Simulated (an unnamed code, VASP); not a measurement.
# LiMgBr3 in two plane-wave programs, part 3 of 3

Aim: how closely do two programs agree when they are given the same cell, functional and k mesh? The cell is generated by rule, not measured, and may not be a known phase. The cell is taken from a series of runs on this material, whose earlier steps may have relaxed, scaled, displaced or heated it; both programs get it as it stands.

VASP 6.6.1 and the unnamed code.

So far: The structure; VASP: zone-centre phonons, PBEsol.

The structure was built from a prototype and need not be the compound's stable phase.

## (3) the unnamed code: zone-centre phonons, PBEsol

Level of this step: the unnamed code beside VASP: Kohn-Sham DFT, plane waves, PBEsol (unnamed code).

The unnamed code runs on its PAW soft_1 files.

The same cell, functional and mesh now go to the unnamed code, which takes its cutoff from its data sets.

The input, input.yaml:

```yaml
crystal:
  lattice:
    - [3.7010655631, 2.1368111991, 3.161202141]
    - [-3.7010655631, 2.1368111991, 3.161202141]
    - [0.0, -4.2736223983, 3.161202141]
  atoms:
    - { symbol: Li, position: [0.1529731621, 0.1529731621, 0.1529731621] }
    - { symbol: Mg, position: [0.4904897102, 0.4904897102, 0.4904897102] }
    - { symbol: Br, position: [0.4679710098, 0.9820284969, 0.4679710098] }
    - { symbol: Br, position: [0.9820284969, 0.4679710098, 0.4679710098] }
    - { symbol: Br, position: [0.4679710098, 0.4679710098, 0.9820284969] }
kpoints:
  mp_grid: { grid: [6, 6, 6] }
hamiltonian:
  xc: pbesol
  pseudopotentials: { kind: paw, paw: { folder: soft_1 }, xc_functional: pbe }
scf:
  occupations: { method: fixed }
output:
  eigenvalues: true
phonons:
  method: dfpt
  dielectric: true
  rigid_motions: translations
```

Started as:

```
> dft run input.yaml --threads 8 --pin off --max-ram 16384MiB --backend cpu --events-out ev --progress --plain --runs-dir out
```

Numbers of over 12 decimals in the logs are rounded to 6 here.

Log:

```text
Engine: dft, x86_64-unknown-linux-gnu
Pseudopotentials: kind: paw
Pseudopotential: Li, paw, valence charge 3, recommended cutoff 420 eV (normal), soft_1/Li.paw
Pseudopotential: Mg, paw, valence charge 10, recommended cutoff 420 eV (normal), soft_1/Mg.paw
Pseudopotential: Br, paw, valence charge 7, recommended cutoff 420 eV (normal), soft_1/Br.paw
Functional definition: PBEsol
  exchange = pbesol_x
  correlation = pbesol_c
Crystal: 5 atoms, lattice volume = 150.002 Å³
Basis set: ecut = 420 eV, 2939 PW (Γ), exchange–correlation on 72×72×72 points (8 copies of the dense FFT grid, shifted against one another)
Bands: 22, of which v1, the nominal top of the filled ones, is band 17 counted from 1 (16 counted from 0)
Symmetry: 6 space group operations
k-points: 112 of 216 (irreducible under 1 space group operation, time reversal used)
Non-local potential: Li, projectors of the file, l = 0: 3, l = 1: 2, l = 2: 1
Non-local potential: Mg, projectors of the file, l = 0: 3, l = 1: 2, l = 2: 1
Non-local potential: Br, projectors of the file, l = 0: 2, l = 1: 2, l = 2: 2
PAW form: soft (Blöchl's): semilocal exchange-correlation on the pseudo side does not see the compensation charge
PAW frozen core: Mg, regenerated for the run's functional, and the local potential with it (the file was generated under x = pbe(κ = 0.804, μ = 0.219515), c = pbe(β = 0.066725))
PAW frozen core: Br, regenerated for the run's functional, and the local potential with it (the file was generated under x = pbe(κ = 0.804, μ = 0.219515), c = pbe(β = 0.066725))
PAW one-centre angular grid: Li, 110 points (default); XC on 64 Gauss nodes
PAW one-centre angular grid: Mg, 110 points (default); XC on 64 Gauss nodes
PAW one-centre angular grid: Br, 110 points (default); XC on 64 Gauss nodes
Initial density: superposition of atomic densities (chi_scale 0.1, normalization cell, long waves kept (reshape's long-wave potential 0.02 eV rms))
Initial wavefunctions: pseudopotential atomic-orbital guess
Functional: x = pbesol(κ = 0.804, μ = 0.123457), c = pbesol(β = 0.046)
SCF iter   1: F=—  HF=-10331.799716 eV  |F-HF|=—  |Δ(HF+E_count)|=         —  Δρ=3.57e-2  dr2=1.67e0  ethr=3.10e-3  ⟨swp⟩=4.3  Hψ=11192  notcnv=0  defer=315
preconditioner: auto → Resta (q_TF=auto, 2.130 Å⁻¹)  ε∞=2.9  [insulator: Δε(μ)=1.528 eV  Ē_g=10.654 eV  n_scr=26 (ndim 8)  ℏωp=14.9 eV  f_vac=0.078  ε∞_Penn≈2.9]
SCF iter   2: F=—  HF=-10331.321739 eV  |F-HF|=—  |Δ(HF+E_count)|=   4.78e-1  Δρ=1.62e-2  dr2=4.05e-1  ethr=3.10e-3  ⟨swp⟩=2.3  Hψ=5419  notcnv=0  defer=298
SCF iter   3: F=—  HF=-10331.247586 eV  |F-HF|=—  |Δ(HF+E_count)|=   7.42e-2  Δρ=2.68e-3  dr2=2.11e-2  ethr=1.19e-3  ⟨swp⟩=2.1  Hψ=4304  notcnv=0  defer=324
SCF iter   4: F=—  HF=-10331.257027 eV  |F-HF|=—  |Δ(HF+E_count)|=   9.44e-3  Δρ=6.12e-4  dr2=1.45e-3  ethr=6.20e-5  ⟨swp⟩=3.0  Hψ=3789  notcnv=0  defer=336
SCF iter   5: F=—  HF=-10331.261065 eV  |F-HF|=—  |Δ(HF+E_count)|=   4.04e-3  Δρ=1.46e-4  dr2=6.70e-5  ethr=4.27e-6  ⟨swp⟩=4.0  Hψ=3780  notcnv=0  defer=336
SCF iter   6: F=—  HF=-10331.261352 eV  |F-HF|=—  |Δ(HF+E_count)|=   2.86e-4  Δρ=4.10e-5  dr2=3.79e-6  ethr=1.97e-7  ⟨swp⟩=3.0  Hψ=3652  notcnv=0  defer=336
SCF iter   7: F=—  HF=-10331.261372 eV  |F-HF|=—  |Δ(HF+E_count)|=   1.97e-5  Δρ=7.43e-6  dr2=1.30e-7  ethr=1.11e-8  ⟨swp⟩=2.0  Hψ=3707  notcnv=0  defer=314
SCF iter   8: F=—  HF=-10331.261369 eV  |F-HF|=—  |Δ(HF+E_count)|=   2.40e-6  Δρ=2.04e-6  dr2=8.91e-9  ethr=3.83e-10  ⟨swp⟩=2.0  Hψ=4376  notcnv=0  defer=193
SCF iter   9: F=—  HF=-10331.261369 eV  |F-HF|=—  |Δ(HF+E_count)|=   3.76e-8  Δρ=5.00e-7  dr2=7.66e-10  ethr=2.62e-11  ⟨swp⟩=2.3  Hψ=4030  notcnv=0  defer=195
SCF iter  10: F=-10331.261369 eV  HF=-10331.261369 eV  |F-HF|=3.27e-11  |Δ(HF+E_count)|=   1.60e-9  Δρ=1.39e-7  dr2=5.54e-11  ethr=1.00e-12  ⟨swp⟩=15.5  Hψ=18203  notcnv=0
SCF 1 converged in 10 iterations: F = -10331.261369 eV  dr2 = 5.54e-11
  greatest PAW one-centre occupation: 1.000 electrons in one spin orbital (limit 2), on the Mg atom at site 1 (counted from 0), in its partial waves of l = 0
NSCF: frozen V_eff on 6 k-points
DFPT response loops at Γ: preconditioner auto → none (the input reference at scf.mixing.eps_inf says where Resta's filter doesn't serve); β = 0.50; Broyden in place of MSR1
── the response to a field inside a basis, on 6×6×6 k-points: an SCF that follows is theirs, and a resumed run solves both again ──
Bands: 18, of which v1, the nominal top of the filled ones, is band 17 counted from 1 (16 counted from 0)
k-points: 28 of 216 (time reversal used)
Initial density: handed on by an earlier stage of this run
Initial wavefunctions: pseudopotential atomic-orbital guess (no wavefunctions were taken with the density)
Eigensolver: Dense (28 Hₖ)
SCF iter   1: F=—  HF=-10331.255780 eV  |F-HF|=—  |Δ(HF+E_count)|=         —  Δρ=5.17e-5  dr2=8.10e-7  ethr=1.00e-1
preconditioner: auto → Resta (q_TF=auto, 2.130 Å⁻¹)  ε∞=3.5  [insulator: Δε(μ)=2.875 eV  Ē_g=9.456 eV  n_scr=26 (ndim 8)  ℏωp=14.9 eV  f_vac=0.172  ε∞_Penn≈3.5]
SCF iter   2: F=—  HF=-10331.255783 eV  |F-HF|=—  |Δ(HF+E_count)|=   2.83e-6  Δρ=2.74e-5  dr2=2.51e-7  ethr=2.38e-9
SCF iter   3: F=-10331.255784 eV  HF=-10331.255784 eV  |F-HF|=4.95e-9  |Δ(HF+E_count)|=   1.18e-6  Δρ=1.44e-6  dr2=3.42e-9  ethr=7.38e-10
SCF 1 converged in 3 iterations: F = -10331.255784 eV  dr2 = 3.42e-9
DFPT response loops at Γ: mixed as the last ones told, above
SCF converged after 10 iterations
Free energy (F): -10331.261369 eV
Harris-Foulkes:  -10331.261369 eV  (|F-HF|=3.27e-11)
Internal energy: -10331.261369 eV  (E = F + TS)
E sigma→0 (E₀):  -10331.261369 eV
Fermi energy:    1.215088 eV
--- Per-component energies (eV) ---
  E_band       = -561.492991
  E_kinetic    = 483.838264
  E_local      = -3123.334532  (includes V_loc(G=0)·N_el)
  E_nonlocal   = 331.639870
  E_hartree    = 1098.634100
  E_xc         = -621.285424
  E_vxc        = -374.435918  (∫ρ·V_xc dr)
  E_paw        = -7120.002169  (= ΣΔE_a)
  E_vpaw       = -76.468984  (= ΣTr[D̂ρ^β])
  E_aug_tail   = 0.000101  (compensation charges beyond the density's cutoff)
  E_ewald      = -1381.087254
  E_core_change = 0.335675  (= ΣΔE_core)
  E_smearing   = -0.000000  (= −TS)
  E_closure    = -0.000000  (closes the sum)
  Σ components = -10331.261369   (vs F -10331.261369, Δ=0.00e0)
--- Band table (eV; the first three rows and the last of 112) ---
  k-point 0: bands = [... 13 lower, 0.3552, 0.5433, 0.6306, 0.6306, 3.7095, 5.3213, 7.6776, 7.8043, ... 1 higher]
  k-point 1: bands = [... 13 lower, 0.1573, 0.4403, 0.4628, 0.5912, 4.1870, 5.5803, 7.6956, 8.0463, ... 1 higher]
  k-point 2: bands = [... 13 lower, -0.1382, 0.1749, 0.3646, 0.5717, 5.2132, 6.2219, 7.5570, 8.3626, ... 1 higher]
  k-point 111: bands = [... 13 lower, -0.0479, 0.9268, 0.9268, 1.2151, 6.1580, 6.6932, 6.9007, 6.9007, ... 1 higher]
--- Phonons (Γ-DFPT): 6 representative perturbations + reference, on 112 of 216 k-points (Σ response iterations 20) ---
  k mesh reduced under 1 symmetry operation, with k and −k counted as one. Each operation leaves every solved perturbation unchanged. A smaller set is not considered because the run solves the response to a homogeneous field
  ASR residual: 2.497e-4 → 0.000e0 eV/Å²; symmetrization residual: 8.008e-6 eV/Å²
  ASR residual per site (eV/Å²): 3.13e-6 2.50e-4 5.71e-5 5.71e-5 5.78e-5
  Γ frequencies (cm⁻¹): 0.00 0.00 0.00 23.25 46.48 46.48 72.21 72.21 110.07 194.53 194.53 206.04 235.28 235.28 282.35
  ε∞ (high-frequency dielectric tensor):
        3.050522     0.000000     0.000000
        0.000000     3.050522     0.000000
        0.000000     0.000000     2.990709
  ε⁰ (static dielectric tensor: ions relaxed, cell fixed):
       10.522637    -0.000000    -0.000000
       -0.000000    10.522637     0.000000
       -0.000000     0.000000     6.804672
  ε⁰ − ε∞ (ionic part):
        7.472115    -0.000000    -0.000000
       -0.000000     7.472115     0.000000
       -0.000000     0.000000     3.813963
  softest optical mode at Γ: 23.25 cm⁻¹; the repairs (sum rule, projections) moved no ω² at Γ by more than (2.74 cm⁻¹)²
  Born effective charges Z* (e; rows j = field, columns β = displacement):
    site 0:
         1.13283    0.00000    0.00000
         0.00000    1.13283    0.00000
         0.00000    0.00000    0.97218
    site 1:
         2.40767    0.00000    0.00000
         0.00000    2.40767   -0.00000
         0.00000   -0.00000    2.48247
    site 2:
        -1.46127    0.48689    0.50321
         0.48689   -0.89906   -0.29053
         0.48167   -0.27809   -1.15155
    site 3:
        -1.46127   -0.48689   -0.50321
        -0.48689   -0.89906   -0.29053
        -0.48167   -0.27809   -1.15155
    site 4:
        -0.61795   -0.00000   -0.00000
        -0.00000   -1.74238    0.58106
        -0.00000    0.55618   -1.15155
  Z* charge neutrality: 2.193e-3 e pre-enforcement
  solved inside a basis spanned on kpoints, on 6×6×6 k-points, its susceptibility summed on 10×10×10: ε∞ is read to err by 7.1e-3, Z* by 1.2e-2 e (field_mesh: kpoints solves on kpoints); Z* is corrected for what the basis lacks
  optical modes at Γ without the LO–TO term, one row a degenerate level:
      ω (cm⁻¹)  modes    IR ((D/Å)²/amu)
[...]
optical modes at Γ + LO–TO along q̂ = [1.0000, 0.0000, 0.0000]:
      ω (cm⁻¹)  modes    IR ((D/Å)²/amu)
[...]
optical modes at Γ + LO–TO along q̂ = [0.0000, 1.0000, 0.0000]:
      ω (cm⁻¹)  modes    IR ((D/Å)²/amu)
[...]
optical modes at Γ + LO–TO along q̂ = [0.0000, 0.0000, 1.0000]:
      ω (cm⁻¹)  modes    IR ((D/Å)²/amu)
         23.25      1             0.0000
         46.48      2             0.5599
         72.21      2             1.7523
        116.19      1             0.1165
        194.53      2            10.2614
        235.28      2            10.2165
        258.37      1             1.8500
        321.74      1             8.4417
```

Run time: 42 s. Hardware: 8 threads of Intel Xeon at 2.60GHz (Ice Lake), shared host; peak memory 1.8 GiB.

In the SCF lines HF is the Harris–Foulkes energy and dr2 the Hartree energy of the density residual, in eV; the loop may stop once dr2 is under the threshold and the program's other checks hold. Hψ counts applications of the Hamiltonian.

## (4) Differences

Known differences besides the potentials themselves: fixed occupations in the unnamed code, narrow Gaussian smearing in VASP; VASP's response is taken on the typed mesh, the unnamed code refines its own for the field response alone; the data sets hold 34 valence electrons in the unnamed code (on its PAW soft_1 files) and 26 in VASP; the cutoff is 420 eV in the unnamed code and 750 eV in VASP; the unnamed code makes its cores anew for this functional, VASP keeps those of its PBE data sets. Total energies have different zeros and are not compared.

Compared:

| quantity | unnamed code | VASP | difference |
| --- | --- | --- | --- |
| ε∞ xx | 3.05 | 3.04 | +0.29 % |
| ε∞ yy | 3.05 | 3.04 | +0.29 % |
| ε∞ zz | 2.99 | 2.98 | +0.34 % |
| Born charge of Li1 (mean of the diagonal) (e) | 1.08 | 1.08 | 0.00 |
| Born charge of Mg2 (mean of the diagonal) (e) | 2.43 | 2.42 | +0.01 |
| Born charge of Br3 (mean of the diagonal) (e) | -1.17 | -1.17 | 0.00 |
| optical mode 1 (cm⁻¹) | 23.2 | 23.2 | 0.0 |
| optical mode 2 to 3 (cm⁻¹) | 46.5 | 48.7 | -2.3 |
| optical mode 4 to 5 (cm⁻¹) | 72.2 | 72.5 | -0.45 % |
| optical mode 6 (cm⁻¹) | 110.1 | 110.4 | -0.29 % |
| optical mode 7 to 8 (cm⁻¹) | 194.5 | 194.4 | +0.07 % |
| optical mode 9 (cm⁻¹) | 206.0 | 205.8 | +0.12 % |
| optical mode 10 to 11 (cm⁻¹) | 235.3 | 244.6 | -3.82 % |
| optical mode 12 (cm⁻¹) | 282.4 | 284.3 | -0.69 % |

Modes are paired by rising frequency, not by their patterns, so a pair may set unlike modes beside each other; they are those without the splitting of longitudinal modes.

## (5) What came out

| Property | Result |
| --- | --- |
| r.m.s. difference of the optical zone-centre modes, each program's sorted by frequency (zone-centre phonons, PBEsol) | 4.0 cm⁻¹ |
| difference in optical mode 10 to 11 (zone-centre phonons, PBEsol) | -3.8 % |

**Reading.** The r.m.s. difference of the optical zone-centre modes, each program's sorted by frequency is 4.0 cm⁻¹ (zone-centre phonons, PBEsol). The data sets hold unlike numbers of valence electrons (34 in the unnamed code and 26 in VASP), so part of the differences may come from the potentials. Among the rows given in per cent, the largest difference of the zone-centre phonons, PBEsol pair is in optical mode 10 to 11, -3.8 %. Such differences can come from data sets, numerical settings and the points named under the comparisons, not from the functional's error against experiment.

[Lines on the potential files, build, host, timing and source positions are cut from VASP's logs without a mark.]

[Logs are printed without paths, hosts, clocks, repeated set-up lines and the standing remarks that a program may print on its own settings, such as how far it seeks lower states.]

[Hosts, paths, dates, database ids (printed as entryN), source tags and the programs' standing remarks are cut or masked in the printed files.]

[VASP runs that did not converge can be left out without a line of their own.]
